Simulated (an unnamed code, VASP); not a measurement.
**Nb2CS2 (Nb2CS2 MXene, 1 layer): VASP beside the unnamed code**

One calculation is typed for both programs; each brings its own data sets. How far apart do they land? Of the first pair: The structure shown is the start of the unnamed-code relaxation below; VASP solves that cell, so the two are compared at the walk's first step.

Method: plane waves, with VASP 6.6.1 beside it; PBE, in the unnamed code.

## 1. The starting structure

The cell holds 5 atoms: 2 S, 2 Nb and 1 C. Cell: a = 3.151 Å, b = 3.151 Å, c = 20.992 Å, α = 90.0°, β = 90.0°, γ = 120.0°. Vacuum lies along c.

## 2. The unnamed code: relaxation, PBE

The unnamed code runs on its default PAW (the set named soft_2) files.

The two programs are compared at the cell with which this relaxation starts, whose forces are those of its first step.

Input file input.yaml:

```yaml
crystal:
  lattice:
    - [3.150576, 0.0, 0.0]
    - [-1.575288, 2.7284788526, 0.0]
    - [0.0, 0.0, 20.9916718374]
  atoms:
    - { symbol: S, position: [0.3333333333, 0.6666666667, 0.3572845488] }
    - { symbol: Nb, position: [0.6666666667, 0.3333333333, 0.4407796882] }
    - { symbol: C, position: [0.0, 0.0, 0.5] }
    - { symbol: Nb, position: [0.3333333333, 0.6666666667, 0.5592203118] }
    - { symbol: S, position: [0.6666666667, 0.3333333333, 0.6427154512] }
kpoints:
  mp_grid: { grid: [12, 12, 1] }
hamiltonian:
  xc: pbe
scf:
  occupations: { method: fermi_dirac, width: 0.05 }
  convergence: { dr2_threshold: 1.0e-08 }
efield:
  axis: 3
  dipole_correction: true
  ramp_position: 0.97
  ramp_width: 0.04
relax:
  f_tol: 0.01
  cell: { fix: [c, alpha, beta] }
output:
  write_potential: true
  write_density: true
  volumetric_format: npy
```

On the command line:

```sh
dft run input.yaml --threads 2 --pin off --max-ram 4096MiB --backend cpu --events-out ev --progress --plain --runs-dir out
```

Numbers of over 12 decimals in the logs are rounded to 6 here.

The program printed:

```text
Warning: relax.cell: scf.convergence.dr2_threshold = 1e-8 eV is looser than the 5e-10 eV advised for a relaxation that steers and ends on the stress (1e-10 eV for each atom of the cell: 5). What an SCF threshold leaves in a stress goes as its square root, and in the free energy as the threshold itself, and one threshold admits the most on a small cell: [figures from the program's tests cut] Set scf.convergence.dr2_threshold to 5e-10 eV or tighter. The threshold is an SCF's pass mark: one that does not reach it within its budget of iterations ends unconverged, or closes short of it on a stop that the run arms, and scf.convergence.dr2_threshold's page says what that costs each kind of run
Engine: dft, aarch64-unknown-linux-gnu
Pseudopotentials: kind: paw
Pseudopotential: S, paw, valence charge 6, recommended cutoff 420 eV (normal), S.paw
Pseudopotential: Nb, paw, valence charge 13, recommended cutoff 420 eV (normal), Nb.paw
Pseudopotential: C, paw, valence charge 4, recommended cutoff 420 eV (normal), C.paw
Functional definition: PBE
  parameter kappa = 0.804
  parameter beta = 0.066725
  exchange = pbe_x(kappa = kappa, mu = beta*pi^2/3)
  correlation = pbe_c(beta = beta)
Crystal: 5 atoms, lattice volume = 180.450 Å³
Basis set: ecut = 420 eV, 3491 PW (Γ), exchange–correlation on 48×48×288 points (8 copies of the dense FFT grid, shifted against one another)
Bands: 26, of which v1, the nominal top of the filled ones, is band 21 counted from 1 (20 counted from 0)
Symmetry: 6 space group operations
k-points: 19 of 144 (time reversal used)
Non-local potential: S, projectors of the file, l = 0: 2, l = 1: 2, l = 2: 2
Non-local potential: Nb, projectors of the file, l = 0: 3, l = 1: 2, l = 2: 2, l = 3: 1
Non-local potential: C, projectors of the file, l = 0: 2, l = 1: 2, l = 2: 1
PAW form: soft (Blöchl's): semilocal exchange-correlation on the pseudo side does not see the compensation charge
PAW one-centre angular grid: S, 110 points (default); XC on 64 Gauss nodes
PAW one-centre angular grid: Nb, 590 points (default); XC on 64 Gauss nodes
PAW one-centre angular grid: C, 110 points (default); XC on 64 Gauss nodes
Initial density: superposition of atomic densities (neutral atoms: chi_scale 0, normalization atom), corrected by the library's trained network
Initial wavefunctions: pseudopotential atomic-orbital guess
Functional: x = pbe(κ = 0.804, μ = 0.219515), c = pbe(β = 0.066725)
SCF iter   1: F=—  HF=-11163.859440 eV  |F-HF|=—  |Δ(HF+E_count)|=         —  Δρ=2.44e-3  dr2=1.76e-2  ethr=1.77e-3  p=0.001 e·Å  D=9.12e-4 V/Å  ΔV_dip=-0.02 eV  dr2_dipole=3.17e-5  V_vac-E_F(+/−)=5.44/5.46 eV  ⟨swp⟩=8.8  Hψ=2938  notcnv=0
efield: sawtooth ramp at fractional position 0.9700 (set: `efield.ramp_position`, or a place that a band, a saddle search or an elastic batch's reference lends), width 0.0400; the density the first Hamiltonian is built on has a dipole p = 0.001 e·Å; the dipole correction subtracts the counter field D = 9.12e-4 V/Å, which shifts the + side's vacuum level by -0.02 eV against the − side's; the planar-averaged density in the ramp window peaks in size at 7.4e-5 e/Å³
preconditioner: auto → LDOS  [metal: Δε(μ)=0.017 eV  Ē_g=7.463 eV  σ=0.050 eV  W_gap=0.09  n_scr=14 (ndim 8)  ℏωp=14.1 eV  f_vac=0.554  D(μ)=2.04/eV (n_scr^D=8)  β→1.0]
SCF iter   2: F=—  HF=-11163.861335 eV  |F-HF|=—  |Δ(HF+E_count)|=   1.89e-3  Δρ=6.95e-4  dr2=1.78e-3  ethr=4.19e-5  p=0.000 e·Å  D=1.58e-5 V/Å  ΔV_dip=-0.00 eV  dr2_dipole=4.19e-8  V_vac-E_F(+/−)=5.48/5.48 eV  ⟨swp⟩=2.3  Hψ=1095  notcnv=0
SCF iter   3: F=—  HF=-11163.861173 eV  |F-HF|=—  |Δ(HF+E_count)|=   1.62e-4  Δρ=1.49e-4  dr2=7.90e-5  ethr=4.24e-6  p=0.000 e·Å  D=3.81e-5 V/Å  ΔV_dip=-0.00 eV  dr2_dipole=1.66e-7  V_vac-E_F(+/−)=5.47/5.47 eV  ⟨swp⟩=2.5  Hψ=800  notcnv=0
SCF iter   4: F=—  HF=-11163.861117 eV  |F-HF|=—  |Δ(HF+E_count)|=   5.57e-5  Δρ=3.65e-5  dr2=2.33e-6  ethr=1.88e-7  p=0.000 e·Å  D=2.99e-6 V/Å  ΔV_dip=-0.00 eV  dr2_dipole=3.64e-9  V_vac-E_F(+/−)=5.47/5.47 eV  ⟨swp⟩=2.6  Hψ=811  notcnv=0
SCF iter   5: F=—  HF=-11163.861096 eV  |F-HF|=—  |Δ(HF+E_count)|=   2.09e-5  Δρ=8.96e-6  dr2=1.80e-7  ethr=5.55e-9  p=0.000 e·Å  D=3.88e-6 V/Å  ΔV_dip=-0.00 eV  dr2_dipole=1.90e-10  V_vac-E_F(+/−)=5.47/5.47 eV  ⟨swp⟩=3.1  Hψ=1036  notcnv=0
SCF iter   6: F=—  HF=-11163.861096 eV  |F-HF|=—  |Δ(HF+E_count)|=   8.22e-8  Δρ=2.62e-6  dr2=1.63e-8  ethr=4.30e-10  p=0.000 e·Å  D=1.79e-7 V/Å  ΔV_dip=-0.00 eV  dr2_dipole=1.41e-11  V_vac-E_F(+/−)=5.47/5.47 eV  ⟨swp⟩=2.4  Hψ=923  notcnv=0
[...]
SCF 4 converged in 6 iterations: F = -11164.174592 eV  dr2 = 2.54e-9
relax step   4: F+E_penalty+E_count = -11164.17459178 eV  Δ(F+E_penalty+E_count) = -1.513e-3 eV  max|allowed force component| = 8.916e-3 eV/Å  Δτ_max = 0.0081 Å  P = -0.037 GPa  Ω = 195.937 Å³  energy of the carried Pulay correction = -3.229e-3 eV  fix = [c, alpha, beta]  reactions: c -0.043 GPa  (6 SCF iters, accepted)
Initial wavefunctions: pseudopotential atomic-orbital guess (no wavefunctions were taken with the density)
iter 1 solved again at ethr=3.13e-8 eV; its pass at ethr=3.10e-3 eV (dr2=1.32e-5 eV) is discarded
SCF iter   1: F=—  HF=-11164.179204 eV  |F-HF|=—  |Δ(HF+E_count)|=         —  Δρ=1.56e-4  dr2=9.44e-6  ethr=3.13e-8  p=0.000 e·Å  D=4.04e-7 V/Å  ΔV_dip=-0.00 eV  dr2_dipole=3.36e-13  V_vac-E_F(+/−)=5.57/5.57 eV  ⟨swp⟩=5.0  Hψ=4776  notcnv=0
efield: sawtooth ramp at fractional position 0.9700 (set: `efield.ramp_position`, or a place that a band, a saddle search or an elastic batch's reference lends), width 0.0400; the density the first Hamiltonian is built on has a dipole p = 0.000 e·Å; the dipole correction subtracts the counter field D = 4.04e-7 V/Å, which shifts the + side's vacuum level by -0.00 eV against the − side's; the planar-averaged density in the ramp window peaks in size at 6.8e-7 e/Å³
preconditioner: auto → LDOS  [metal: Δε(μ)=0.108 eV  Ē_g=7.317 eV  σ=0.050 eV  W_gap=0.46  n_scr=14 (ndim 8)  ℏωp=13.5 eV  f_vac=0.574  D(μ)=2.39/eV (n_scr^D=8)  β→1.0]
SCF iter   2: F=—  HF=-11164.179202 eV  |F-HF|=—  |Δ(HF+E_count)|=   2.30e-6  Δρ=3.02e-5  dr2=1.66e-6  ethr=2.25e-8  p=-0.000 e·Å  D=-9.16e-7 V/Å  ΔV_dip=0.00 eV  dr2_dipole=1.38e-10  V_vac-E_F(+/−)=5.57/5.57 eV  ⟨swp⟩=2.5  Hψ=874  notcnv=0
SCF iter   3: F=—  HF=-11164.179202 eV  |F-HF|=—  |Δ(HF+E_count)|=   1.70e-7  Δρ=5.30e-6  dr2=5.18e-8  ethr=3.95e-9  p=-0.000 e·Å  D=-8.40e-8 V/Å  ΔV_dip=0.00 eV  dr2_dipole=3.94e-11  V_vac-E_F(+/−)=5.57/5.57 eV  ⟨swp⟩=2.1  Hψ=719  notcnv=0
SCF iter   4: F=-11164.179202 eV  HF=-11164.179202 eV  |F-HF|=1.00e-8  |Δ(HF+E_count)|=   2.18e-7  Δρ=5.93e-7  dr2=4.70e-10  ethr=2.38e-11  p=0.000 e·Å  D=1.48e-7 V/Å  ΔV_dip=-0.00 eV  dr2_dipole=9.04e-12  V_vac-E_F(+/−)=5.57/5.57 eV  ⟨swp⟩=13.3  Hψ=4176  notcnv=0
SCF 5 converged in 4 iterations: F = -11164.179202 eV  dr2 = 4.70e-10
relax step   5: F+E_penalty+E_count = -11164.17920219 eV  Δ(F+E_penalty+E_count) = -4.610e-3 eV  max|allowed force component| = 8.987e-3 eV/Å  Δτ_max = 0.0000 Å  P = -0.013 GPa  Ω = 195.937 Å³  fix = [c, alpha, beta]  reactions: c -0.033 GPa  stress off target by 2.55e-3 GPa on what of the cell is left free  SCF on the basis re-selected at this cell (its energy is not comparable with the rows above)  (4 SCF iters)
basis re-selected at this cell: Δ(F+E_penalty+E_count) = -4.610e-3 eV, ΔP = +0.024 GPa vs the last step (what re-selecting the basis moved, of the pressure what is left beyond the Pulay correction that the steps carried, after the strain that the cell walked since its last selection, with what the two solves' SCF thresholds leave and, on support functions, any second-order correction that the steps lacked; it is no m [...]
WARN: The input density's exchange-correlation potential varies sharply where the density is thin. Do not read a vacuum level from v_tot or v_xc, or from such a field of the output density. On a cell that repeats whose density bears no net charge and no dipole along the vacuum's axis use v_es (v_loc + v_h of the components); under efield.dipole_correction with no amplitude use v_es + v_field, which holds any external [...]
SCF converged after 4 iterations
Free energy (F): -11164.179202 eV
Harris-Foulkes:  -11164.179202 eV  (|F-HF|=1.00e-8)
Internal energy: -11164.161252 eV  (E = F + TS)
E sigma→0 (E₀):  -11164.170227 eV
Entropy (-TS):   -0.017950 eV (-3.590 meV/atom)
Fermi energy:    1.723464 eV
Dipole field:    D = 0.000004 V/Å  (p = 0.000005 e·Å, saw-weighted, corrected)
Work function:   Φ+ = 5.5668 eV   Φ− = 5.5669 eV
Levels:          The Fermi level and band energies are counted from a zero that moves with the ramp; work functions are not
--- Per-component energies (eV) ---
  E_band       = -671.353099
  E_kinetic    = 1090.080018
  E_local      = -30770.518040  (includes V_loc(G=0)·N_el)
  E_nonlocal   = 318.705081
  E_hartree    = 14790.671384
  E_xc         = -594.793835
  E_vxc        = -662.257557  (∫ρ·V_xc dr)
  E_paw        = -7444.460675  (= ΣΔE_a)
  E_vpaw       = -228.707941  (= ΣTr[D̂ρ^β])
  E_aug_tail   = 0.000026  (compensation charges beyond the density's cutoff)
  E_efield     = 0.000000  (sawtooth field / dipole correction)
  E_vefield    = -0.000037  (∫n·V_field dr)
  E_ewald      = 11446.154789
  E_smearing   = -0.017950  (= −TS)
  E_closure    = 0.000000  (closes the sum)
  Σ components = -11164.179202   (vs F -11164.179202, Δ=0.00e0)
--- Forces (eV/Å), atoms counted from 1 ---
  atom   1  S     -0.00000000     0.00000000     0.00898612
  atom   2  Nb     0.00000000    -0.00000000    -0.00446173
  atom   3  C      0.00000000    -0.00000000    -0.00000127
  atom   4  Nb     0.00000000     0.00000000     0.00445951
  atom   5  S      0.00000000    -0.00000000    -0.00898455
  max |Σ_I F_I| component: 1.94e-6 eV/Å
--- Stress (GPa, compression-positive) ---
       -0.002548       0.000000      -0.000000
        0.000000      -0.002548       0.000000
       -0.000000       0.000000      -0.032886
  P = ⅓ Tr σ = -0.0127 GPa (-0.127 kbar)
--- Band table (eV; the first three rows and the last of 19) ---
  k-point 0: bands = [... 17 lower, -0.2120, 0.9167, 0.9167, 1.5247, 1.6409, 1.6409, 3.1034, 3.1034, ... 1 higher]
  k-point 1: bands = [... 17 lower, 0.0275, 0.4208, 0.5632, 1.2133, 1.9041, 2.0508, 3.1148, 3.2629, ... 1 higher]
  k-point 2: bands = [... 17 lower, -0.3863, 0.1131, 0.2512, 0.7452, 2.1078, 2.4158, 3.2384, 3.7842, ... 1 higher]
  k-point 18: bands = [... 17 lower, -1.6672, -1.5056, -1.5056, 2.4616, 2.5543, 2.5543, 4.1903, 4.1903, ... 1 higher]
--- Relaxed structure (4 steps of the walk, 4 accepted, 1 SCFs on fresh bases) ---
  F+E_penalty+E_count = -11164.17920219 eV   max|allowed force component| = 8.987e-3 eV/Å   (the final SCF, on the basis selected at the relaxed cell)
  cell:  # Å, volume = 195.9368 Å³
    - [3.282987, 0.0, 0]
    - [-1.641494, 2.843150, 0]
    - [0, 0, 20.9916718374]
  atoms:
    - { symbol: S, position: [0.333333, 0.666667, 0.365213] }
    - { symbol: Nb, position: [0.666667, 0.333333, 0.443155] }
    - { symbol: C, position: [0, 0, 0.500000] }
    - { symbol: Nb, position: [0.333333, 0.666667, 0.556845] }
    - { symbol: S, position: [0.666667, 0.333333, 0.634787] }
```

Wall time 34 s (2 threads of Arm Neoverse N1, shared host); peak memory 0.45 GiB.

[end of part 1 of 2]

[Lines on the potential files, build, host, timing and source positions are cut from VASP's logs without a mark.]

[Logs are printed without paths, hosts, clocks, repeated set-up lines and the standing remarks that a program may print on its own settings, such as how far it seeks lower states.]

[Hosts, paths, dates, database ids (printed as entryN), source tags and the programs' standing remarks are cut or masked in the printed files.]

[VASP runs that did not converge can be left out without a line of their own.]
